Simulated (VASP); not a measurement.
Computed with PBE GGA with D4 dispersion, VASP's PBE PAW potentials (set 64) (plane waves; VASP).

VASP input:

POSCAR:
```
EuS
1.0
  0.0000000000   2.9850000000   2.9850000000
  2.9850000000   0.0000000000   2.9850000000
  2.9850000000   2.9850000000   0.0000000000
Eu S
1 1
Direct
  0.0000000000   0.0000000000   0.0000000000
  0.5000000000   0.5000000000   0.5000000000
```

### INCAR
```
ALGO = Normal
EDIFF = 1E-6
EDIFFG = -0.01
ENCUT = 520
GGA = PE
IBRION = 2
ISIF = 3
ISMEAR = 0
IVDW = 13
LASPH = .TRUE.
LCHARG = .FALSE.
LMAXMIX = 6
LREAL = .FALSE.
LWAVE = .FALSE.
NELM = 100
NSW = 60
PREC = Accurate
SIGMA = 0.05
SYSTEM = EuS
```

**KPOINTS**
```
kpoints
0
Gamma
 7 7 7
```

POTCAR, in this order: Eu_2 S (PBE.64 set). Program: vasp_std.

Output

File OUTCAR:
```
 ion  position               nearest neighbor table
   1  0.000  0.000  0.000-   2 2.98   2 2.98   2 2.98   2 2.98   2 2.98   2 2.98
   2  0.500  0.500  0.500-   1 2.98   1 2.98   1 2.98   1 2.98   1 2.98   1 2.98
  LATTYP: Found a face centered cubic cell.
 ALAT       =     5.9700000000
 Subroutine PRICEL returns:
 Original cell was already a primitive cell.
 Subroutine GETGRP returns: Found 48 space group operations
The static configuration has the point symmetry O_h .
The dynamic configuration has the point symmetry O_h .
 Subroutine INISYM returns: Found 48 space group operations
 Subroutine IBZKPT returns following result:
 Found     20 irreducible k-points:

 Following reciprocal coordinates:
            Coordinates               Weight
  0.000000  0.000000  0.000000      1.000000
  0.142857  0.000000  0.000000      8.000000
  0.285714  0.000000  0.000000      8.000000
  0.428571  0.000000  0.000000      8.000000
  0.142857  0.142857  0.000000      6.000000
  0.285714  0.142857  0.000000     24.000000
  0.428571  0.142857  0.000000     24.000000
 -0.428571  0.142857  0.000000     24.000000
 -0.285714  0.142857  0.000000     24.000000
 -0.142857  0.142857  0.000000     12.000000
  0.285714  0.285714  0.000000      6.000000
  0.428571  0.285714  0.000000     24.000000
 -0.428571  0.285714  0.000000     24.000000
 -0.285714  0.285714  0.000000     12.000000
  0.428571  0.428571  0.000000      6.000000
 -0.428571  0.428571  0.000000     12.000000
  0.428571  0.285714  0.142857     24.000000
 -0.428571  0.285714  0.142857     48.000000
 -0.428571  0.428571  0.142857     24.000000
 -0.285714  0.428571  0.142857     24.000000
   k-points           NKPTS =     20   k-points in BZ     NKDIM =     20   number of bands    NBANDS=     11
   number of dos      NEDOS =    301   number of ions     NIONS =      2
   total plane-waves  NPLWV =  32768
   dimension x,y,z NGX =    32 NGY =   32 NGZ =   32
   dimension x,y,z NGXF=    64 NGYF=   64 NGZF=   64
   ions per type =               1   1
   PREC   = accura    normal or accurate (medium, high low for compatibility)
   ISTART =      0    job   : 0-new  1-cont  2-samecut
   ICHARG =      2    charge: 1-file 2-atom 10-const
   ISPIN  =      1    spin polarized calculation?
   LNONCOLLINEAR =      F non collinear calculations
   LSORBIT =      F    spin-orbit coupling
   INIWAV =      1    electr: 0-lowe 1-rand  2-diag
   ENCUT  =  520.0 eV  38.22 Ry    6.18 a.u.   7.85  7.85  7.85*2*pi/ulx,y,z
   NELM   =    100;   NELMIN=  2; NELMDL= -5     # of ELM steps
   EDIFF  = 0.1E-05   stopping-criterion for ELM
   LREAL  =      F    real-space projection
   NLSPLINE    = F    spline interpolate recip. space projectors
   LMAXMIX     =    6 max onsite mixed and CHGCAR
   VOSKOWN=      0    Vosko Wilk Nusair interpolation
   EDIFFG = -.1E-01   stopping-criterion for IOM
   NSW    =     60    number of steps for IOM
   NBLOCK =      1;   KBLOCK =     60    inner block; outer block
   IBRION =      2    ionic relax: 0-MD 1-quasi-New 2-CG
   NFREE  =      1    steps in history (QN), initial steepest desc. (CG)
   ISIF   =      3    stress and relaxation
   ISYM   =      2    0-nonsym 1-usesym 2-fastsym
   TEIN   =    0.0    initial temperature
   TEBEG  =    0.0;   TEEND  =   0.0 temperature during run
   SMASS  =  -3.00    Nose mass-parameter (am)
   PSTRESS=    0.0 pullay stress
   NELECT =      14.0000    total number of electrons
   EFERMI =   0.00;   METHOD = LEGACY
   ISMEAR =     0;   SIGMA  =   0.05  broadening in eV -4-tet -1-fermi 0-gaus
   IALGO  =     38    algorithm
   LDIAG  =      T    sub-space diagonalisation (order eigenvalues)
   IMIX   =      4    mixing-type and parameters
     AMIX     =   0.40;   BMIX     =  1.00
     AMIX_MAG =   1.60;   BMIX_MAG =  1.00
...
```

OSZICAR:
```
       N       E                     dE             d eps       ncg     rms          rms(c)
DAV:   1     0.733470507617E+02    0.73347E+02   -0.59579E+03   456   0.111E+03
DAV:   2    -0.427705703878E+01   -0.77624E+02   -0.73240E+02   658   0.297E+02
DAV:   3    -0.108000651953E+02   -0.65230E+01   -0.63219E+01   735   0.663E+01
DAV:   4    -0.109147995291E+02   -0.11473E+00   -0.11458E+00   706   0.750E+00
DAV:   5    -0.109160133698E+02   -0.12138E-02   -0.12131E-02   722   0.770E-01    0.123E+01
DAV:   6    -0.105988352459E+02    0.31718E+00   -0.95934E-01   696   0.565E+00    0.875E+00
DAV:   7    -0.106124411152E+02   -0.13606E-01   -0.16484E-01   752   0.268E+00    0.327E+00
DAV:   8    -0.106173794111E+02   -0.49383E-02   -0.20633E-02   650   0.988E-01    0.167E-01
DAV:   9    -0.106177834729E+02   -0.40406E-03   -0.83393E-04   615   0.247E-01    0.123E-01
DAV:  10    -0.106181336158E+02   -0.35014E-03   -0.52704E-04   582   0.172E-01    0.737E-02
DAV:  11    -0.106181211564E+02    0.12459E-04   -0.95196E-05   717   0.589E-02    0.215E-02
DAV:  12    -0.106181216632E+02   -0.50683E-06   -0.40913E-06   671   0.175E-02
   1 F= -.11189583E+02 E0= -.11189583E+02  d E =-.111896E+02
       N       E                     dE             d eps       ncg     rms          rms(c)
DAV:   1    -0.111514388132E+02   -0.53332E+00   -0.11119E+01   593   0.330E+01    0.675E+00
DAV:   2    -0.107235345738E+02    0.42790E+00   -0.71738E-01   647   0.542E+00    0.250E+00
DAV:   3    -0.106191879782E+02    0.10435E+00   -0.21330E-01   681   0.387E+00    0.157E+00
DAV:   4    -0.106102957550E+02    0.88922E-02   -0.12686E-02   719   0.145E+00    0.102E+00
DAV:   5    -0.106079713344E+02    0.23244E-02   -0.82898E-03   699   0.106E+00    0.259E-01
DAV:   6    -0.106079033881E+02    0.67946E-04   -0.58225E-04   697   0.169E-01    0.322E-02
DAV:   7    -0.106079053367E+02   -0.19486E-05   -0.11089E-05   698   0.316E-02    0.158E-02
DAV:   8    -0.106079047169E+02    0.61976E-06   -0.77168E-07   334   0.737E-03
   2 F= -.11245046E+02 E0= -.11245046E+02  d E =-.554632E-01
       N       E                     dE             d eps       ncg     rms          rms(c)
DAV:   1    -0.106491503616E+02   -0.41245E-01   -0.45817E-01   631   0.664E+00    0.128E+00
DAV:   2    -0.106315708043E+02    0.17580E-01   -0.29876E-02   655   0.111E+00    0.543E-01
DAV:   3    -0.106271549275E+02    0.44159E-02   -0.89691E-03   681   0.799E-01    0.259E-01
DAV:   4    -0.106267737943E+02    0.38113E-03   -0.56273E-04   719   0.304E-01    0.178E-01
DAV:   5    -0.106267011888E+02    0.72606E-04   -0.26175E-04   699   0.188E-01    0.514E-02
DAV:   6    -0.106266941959E+02    0.69928E-05   -0.24406E-05   702   0.348E-02    0.449E-03
DAV:   7    -0.106266937298E+02    0.46614E-06   -0.33144E-07   328   0.687E-03
   3 F= -.11249531E+02 E0= -.11249531E+02  d E =-.599474E-01
```

### OUTCAR
```
------------------------ aborting loop because EDIFF is reached ----------------------------------------
  Edisp (eV):   -0.62284
  FORCE on cell =-STRESS in cart. coord.  units (eV):
  Direction    XX          YY          ZZ          XY          YZ          ZX
  --------------------------------------------------------------------------------------
  Total       0.00461     0.00461     0.00461     0.00000    -0.00000     0.00000
  in kB       0.15063     0.15063     0.15063     0.00000    -0.00000     0.00000
  external pressure =        0.15 kB  Pullay stress =        0.00 kB
  volume of cell :       48.99
      direct lattice vectors                 reciprocal lattice vectors
     0.000000000  2.904273886  2.904273886    -0.172160072  0.172160072  0.172160072
     2.904273886 -0.000000000  2.904273886     0.172160072 -0.172160072  0.172160072
     2.904273886  2.904273886 -0.000000000     0.172160072  0.172160072 -0.172160072
  FREE ENERGIE OF THE ION-ELECTRON SYSTEM (eV)
  ---------------------------------------------------
  free  energy   TOTEN  =       -11.2495305299 eV

  energy  without entropy=      -11.2495305298  energy(sigma->0) =      -11.24953053

 reached required accuracy - stopping structural energy minimisation
```
(Selected blocks of OUTCAR.)

File CONTCAR:
```
EuS
   1.00000000000000
     0.0000000000000000    2.9042738861815698    2.9042738861815698
     2.9042738861815698   -0.0000000000000000    2.9042738861815698
     2.9042738861815698    2.9042738861815698   -0.0000000000000000
  Eu              S
     1     1
Direct
     0.0000000000000000    0.0000000000000000    0.0000000000000000
     0.5000000000000000    0.5000000000000000    0.5000000000000000
```

The 4f electrons are frozen in the core of the lanthanide potential, so 4f levels, which can set the real gap, and their magnetism are missing. Energy and stress use the plane-wave basis of the starting cell.

The compound is EuS in the rock salt structure. This run relaxes it. Symmetry was kept, so distortions that lower it aren't found.
